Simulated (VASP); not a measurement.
Level of theory: LDA (Ceperley-Alder, Perdew-Zunger), VASP's LDA PAW potentials (set 64) (plane waves; VASP).

VASP ran on this input.

**INCAR**
```
SYSTEM  =  VN
PREC  =  Accurate; ENCUT  =  620; LREAL  =  .FALSE.
LASPH  =  .TRUE.
EDIFF  =  1E-6; NELM  =  100; ALGO  =  Normal
LMAXMIX  =  4
ISMEAR  =  1; SIGMA  =  0.1
IBRION  =  2; NSW  =  40; ISIF  =  3
EDIFFG  =  -0.02; PSTRESS  =  100
LWAVE  =  .FALSE.; LCHARG  =  .FALSE.
```

### KPOINTS
```
Regular mesh
0
G
16 16 16
0 0 0
```

File POSCAR:
```
VN
1.0
  0.0000000000   2.0143456030   2.0143456030
  2.0143456030   0.0000000000   2.0143456030
  2.0143456030   2.0143456030   0.0000000000
V N
1 1
direct
  0.0000000000   0.0000000000   0.0000000000
  0.5000000000   0.5000000000   0.5000000000
```

POTCAR, in this order: V_sv N (LDA.64 set). Program: vasp_std.

**Question.** Predict the energy per atom (σ→0), volume per atom, band gap (on the k-mesh).

**Answer.** 
```yaml
energy per atom (σ→0): -10.756 eV/atom
band gap (on the k-mesh): none (metal, semimetal or under 0.01 eV)
volume_per_atom: 8.07 Å³/atom
```

OSZICAR:
```
...
DAV:   2    -0.215550203427E+02    0.94735E-01   -0.70536E-01  3780   0.137E+01    0.149E+00
DAV:   3    -0.215152155296E+02    0.39805E-01   -0.12118E-01  4509   0.446E+00    0.724E-01
DAV:   4    -0.215114564089E+02    0.37591E-02   -0.18132E-02  3985   0.180E+00    0.264E-01
DAV:   5    -0.215112593875E+02    0.19702E-03   -0.12016E-03  3850   0.391E-01    0.884E-02
DAV:   6    -0.215111303822E+02    0.12901E-03   -0.49717E-04  4176   0.226E-01    0.442E-02
DAV:   7    -0.215111309989E+02   -0.61670E-06   -0.25885E-05  3805   0.664E-02    0.101E-02
DAV:   8    -0.215111309832E+02    0.15751E-07   -0.87461E-07  2010   0.148E-02
   3 F= -.20503523E+02 E0= -.20503528E+02  d E =-.330357E-02
```

The compound is VN in the rock salt structure, which distorts at low temperature. This run relaxes it under an external pressure of 10 GPa. F and E0 in the last line of OSZICAR include the pressure–volume term, while the energy per atom in the answer leaves it out. Symmetry was kept, so distortions that lower it aren't found. The run is not spin-polarised, so no magnetic state was tried. VASP warned that the highest band is occupied, so more bands are needed.
